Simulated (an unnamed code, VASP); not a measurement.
# AlP in two plane-wave programs

Aim: how closely do two programs agree when they are given the same cell, functional and k mesh? The cell is taken from a series of runs on this material, whose earlier steps may have relaxed, scaled, displaced or heated it; both programs get it as it stands.

Method: plane waves, with VASP 6.6.1 beside it; HSE06, in the unnamed code.

## Step 1: Starting point

It takes space group I-4m2 (No. 119, tetragonal). Conventional cell: a = 3.791 Å, b = 3.791 Å, c = 5.580 Å, α = 90.00°, β = 90.00°, γ = 90.00°. Nearest to P lie 4 Al at 2.35 Å. Nearest to Al lie 4 P at 2.35 Å. Farther neighbours are not listed.

Structure file:

```cif
data_structure
_symmetry_space_group_name_H-M 'I-4m2'
_symmetry_Int_Tables_number 119
_cell_length_a 3.7907
_cell_length_b 3.7907
_cell_length_c 5.5797
_cell_angle_alpha 90.000
_cell_angle_beta 90.000
_cell_angle_gamma 90.000
_cell_volume 80.18
loop_
_atom_site_label
_atom_site_type_symbol
_atom_site_symmetry_multiplicity
_atom_site_Wyckoff_symbol
_atom_site_fract_x
_atom_site_fract_y
_atom_site_fract_z
_atom_site_occupancy
P1 P 2 c 0.00000 0.50000 0.25000 1
Al1 Al 2 a 0.00000 0.00000 0.00000 1
```

## Step 2: VASP: single point, HSE06

With cell and atoms fixed, the geometry can't cause a difference; cores, projectors, grids and the points listed under the comparison can.

Lines of VASP's logs that name or quote its potential files are left out.

The run reads the wave functions of an earlier VASP run, which isn't shown here.

Contents of INCAR:

```
SYSTEM = AlP
PREC = Accurate
ENCUT = 400
EDIFF = 1E-06
NELM = 100
ISMEAR = -1
SIGMA = 0.02
LREAL = .FALSE.
ALGO = Normal
LHFCALC = .TRUE.
AEXX = 0.25
GGA = PE
HFSCREEN = 0.208
LASPH = .TRUE.
NBANDS = 14
PRECFOCK = Fast
LORBIT = 11
LWAVE = .FALSE.
LCHARG = .FALSE.
KPAR = 8
ISIF = 2
```

Contents of POSCAR:

```
AlP
1.0
    3.7906547000      0.0000000000      0.0000000000
    0.0000000000      3.7906547000      0.0000000000
    0.0000000000      0.0000000000      5.5797170457
P Al
2 2
Direct
    0.5000000000      0.0000000000      0.7500000000
    0.0000000000      0.5000000000      0.2500000000
    0.0000000000      0.0000000000      0.0000000000
    0.5000000000      0.5000000000      0.5000000000
```

Contents of KPOINTS:

```
Automatic mesh
0
Gamma
5 5 4
0 0 0
```

PAW data sets: P and Al (PBE family, release 64).

Started as:

```
$ mpirun -np 8 vasp_std
```

Numbers of over 12 decimals in the logs are rounded to 6 here.

Output:

```text
[banner, memory and clock lines left out]
running    8 mpi-ranks, on    1 nodes
 distrk:  each k-point on    1 cores,    8 groups
 distr:  one band on    1 cores,    1 groups

 POSCAR found type information on POSCAR P Al
 POSCAR found :  2 types and       4 ions
|                                                                             |
|           W    W    AA    RRRRR   N    N  II  N    N   GGGG   !!!           |
|           W    W   A  A   R    R  NN   N  II  NN   N  G    G  !!!           |
|           W    W  A    A  R    R  N N  N  II  N N  N  G       !!!           |
|           W WW W  AAAAAA  RRRRR   N  N N  II  N  N N  G  GGG   !            |
|           WW  WW  A    A  R   R   N   NN  II  N   NN  G    G                |
|           W    W  A    A  R    R  N    N  II  N    N   GGGG   !!!           |
|                                                                             |
|     For optimal performance we recommend to set                             |
|       NCORE = 2 up to number-of-cores-per-socket                            |
|     NCORE specifies how many cores store one orbital (NPAR=cpu/NCORE).      |
|     This setting can greatly improve the performance of VASP for DFT.       |
|     The default, NCORE=1 might be grossly inefficient on modern             |
|     multi-core architectures or massively parallel machines. Do your        |
|     Unfortunately you need to use the default for GW and RPA                |
|     calculations (for HF NCORE is supported but not extensively tested      |
|     yet).                                                                   |
|                                                                             |

 LDA part: xc-table for (Slater+PW92), standard interpolation
 found WAVECAR, reading the header
 POSCAR, INCAR and KPOINTS ok, starting setup
 FFT: planning ... GRIDC
 FFT: planning ... GRID_SOFT
 FFT: planning ... GRID
 reading WAVECAR
 the WAVECAR file was read successfully
 initial charge from wavefunction
 entering main loop
       N       E                     dE             d eps       ncg     rms          rms(c)
DAV:   1    -0.239564726855E+02   -0.23956E+02   -0.92242E-01   682   0.536E+00    0.125E+01
DAV:   2    -0.239623652452E+02   -0.58926E-02   -0.17931E-02   570   0.803E-01    0.811E+00
DAV:   3    -0.239613345269E+02    0.10307E-02   -0.48691E-04   618   0.156E-01    0.488E+00
DAV:   4    -0.239609124298E+02    0.42210E-03   -0.81458E-05   600   0.577E-02    0.289E+00
DAV:   5    -0.239607634078E+02    0.14902E-03   -0.33823E-05   588   0.342E-02    0.168E+00
DAV:   6    -0.239607135671E+02    0.49841E-04   -0.12191E-05   702   0.206E-02    0.956E-01
DAV:   7    -0.239606963317E+02    0.17235E-04   -0.37706E-06   582   0.121E-02    0.548E-01
DAV:   8    -0.239606906379E+02    0.56937E-05   -0.12001E-06   360   0.748E-03    0.321E-01
DAV:   9    -0.239606889457E+02    0.16922E-05   -0.81398E-07   324   0.628E-03    0.180E-01
DAV:  10    -0.239606884134E+02    0.53231E-06   -0.34955E-07   330   0.429E-03
   1 F= -.23960688E+02 E0= -.23960688E+02  d E =-.161139E-10
```

Hardware: 8 MPI ranks of AMD EPYC 7R43 (Zen 3), shared host.

OUTCAR, selected parts (step 2):

```text
ion  position               nearest neighbor table
   1  0.500  0.000  0.750-   3 2.35   4 2.35   4 2.35   3 2.35
   2  0.000  0.500  0.250-   3 2.35   4 2.35   3 2.35   4 2.35
   3  0.000  0.000  0.000-   1 2.35   2 2.35   2 2.35   1 2.35
   4  0.500  0.500  0.500-   1 2.35   2 2.35   1 2.35   2 2.35

  LATTYP: Found a simple tetragonal cell.
 ALAT       =     3.7906547000
 C/A-ratio  =     1.4719665829

 Subroutine GETGRP returns: Found  8 space group operations
 (whereof  8 operations were pure point group operations)

The static configuration has the point symmetry D_2d.

 Found     18 irreducible k-points:

   k-points           NKPTS =     18   k-points in BZ     NKDIM =    100   number of bands    NBANDS=     14

   dimension x,y,z NGX =    28 NGY =   28 NGZ =   36
   dimension x,y,z NGXF=    56 NGYF=   56 NGZF=   72

   ENCUT  =  400.0 eV  29.40 Ry    5.42 a.u.   6.18  6.18  9.10*2*pi/ulx,y,z

   NELECT =      16.0000    total number of electrons

 k-points in reciprocal lattice and weights: Automatic mesh
   0.00000000  0.00000000  0.00000000       0.010
   0.20000000  0.00000000  0.00000000       0.040
   0.40000000  0.00000000  0.00000000       0.040
   0.20000000  0.20000000  0.00000000       0.040
   0.40000000  0.20000000  0.00000000       0.080
   0.40000000  0.40000000  0.00000000       0.040
   0.00000000  0.00000000  0.25000000       0.020
   0.20000000  0.00000000  0.25000000       0.080
   0.40000000  0.00000000  0.25000000       0.080
[...]
0.40000000  0.20000000  0.50000000       0.080
   0.40000000  0.40000000  0.50000000       0.040

  exchange ACFDT corr.  =         0.00000000  see jH, gK, PRB 81, 115126

 average (electrostatic) potential at core
       1 -78.8927       2 -78.8927       3 -70.9544       4 -70.9544

 E-fermi :   4.7348

 k-point     1 :       0.0000    0.0000    0.0000
  band No.  band energies     occupation
    ...
      4       2.0942      2.00000
      5       2.0942      2.00000
      6       4.1053      2.00000
      7       4.3164      2.00000
      8       4.3164      2.00000
      9       6.6410      0.00000
     10       7.7286      0.00000
     11       8.5935      0.00000
     12       9.7523      0.00000
     13       9.7523      0.00000
    ...

 k-point     2 :       0.2000    0.0000    0.0000
  band No.  band energies     occupation
    ...
      4       0.7766      2.00000
      5       2.3702      2.00000
      6       2.4923      2.00000
      7       3.3896      2.00000
      8       4.2578      2.00000
      9       7.4022      0.00000
     10       9.4345      0.00000
     11       9.6672      0.00000
     12       9.7360      0.00000
     13      10.0812      0.00000
    ...

 k-point     3 :       0.4000    0.0000    0.0000
  band No.  band energies     occupation
    ...
      4       0.1639      2.00000
      5       0.3912      2.00000
      6       1.7721      2.00000
      7       3.0889      2.00000
      8       3.8721      2.00000
      9       8.4908      0.00000
     10       9.6754      0.00000
     11      10.4110      0.00000
     12      10.9829      0.00000
     13      11.5017      0.00000
    ...

  Total        1.5380173      1.5380173     -0.1132320      0.0000000      0.0000000     -0.0000000
  in kB       30.7348550     30.7348550     -2.2627628      0.0000000      0.0000000     -0.0000000
  external PRESSURE =      19.7356490 kB  Pullay stress =       0.0000000 kB

  energy-cutoff  :      400.00
  volume of cell :       80.18
      direct lattice vectors                 reciprocal lattice vectors
     3.790654700  0.000000000  0.000000000     0.263806672  0.000000000  0.000000000
     0.000000000  3.790654700  0.000000000     0.000000000  0.263806672  0.000000000
     0.000000000  0.000000000  5.579717046     0.000000000  0.000000000  0.179220558

 POSITION                                       TOTAL-FORCE (eV/Angst)
 -----------------------------------------------------------------------------------
      1.89533      0.00000      4.18479         0.000000      0.000000      0.000000
      0.00000      1.89533      1.39493         0.000000      0.000000      0.000000
      0.00000      0.00000      0.00000        -0.000000      0.000000     -0.000000
      1.89533      1.89533      2.78986         0.000000     -0.000000      0.000000
 -----------------------------------------------------------------------------------
    total drift:                               -0.000073      0.000016     -0.001174

  FREE ENERGIE OF THE ION-ELECTRON SYSTEM (eV)
  ---------------------------------------------------
  free  energy   TOTEN  =       -23.9606884134 eV

  energy  without entropy=      -23.9606884134  energy(sigma->0) =      -23.96068841

 total charge
# of ion       s       p       d       tot
------------------------------------------
    1        1.005   1.625   0.000   2.631
    2        1.005   1.625   0.000   2.631
    3        0.451   0.408   0.000   0.859
    4        0.451   0.408   0.000   0.859
--------------------------------------------------
tot          2.913   4.065   0.000   6.978

[... 3 further parts left out ...]
```

The run ends at a pressure of 1.97 GPa.

(Part 1 of 2 ends here.)

[Lines on the potential files, build, host, timing and source positions are cut from VASP's logs without a mark.]

[Logs are printed without paths, hosts, clocks, repeated set-up lines and the standing remarks that a program may print on its own settings, such as how far it seeks lower states.]

[Hosts, paths, dates, database ids (printed as entryN), source tags and the programs' standing remarks are cut or masked in the printed files.]

[VASP runs that did not converge can be left out without a line of their own.]
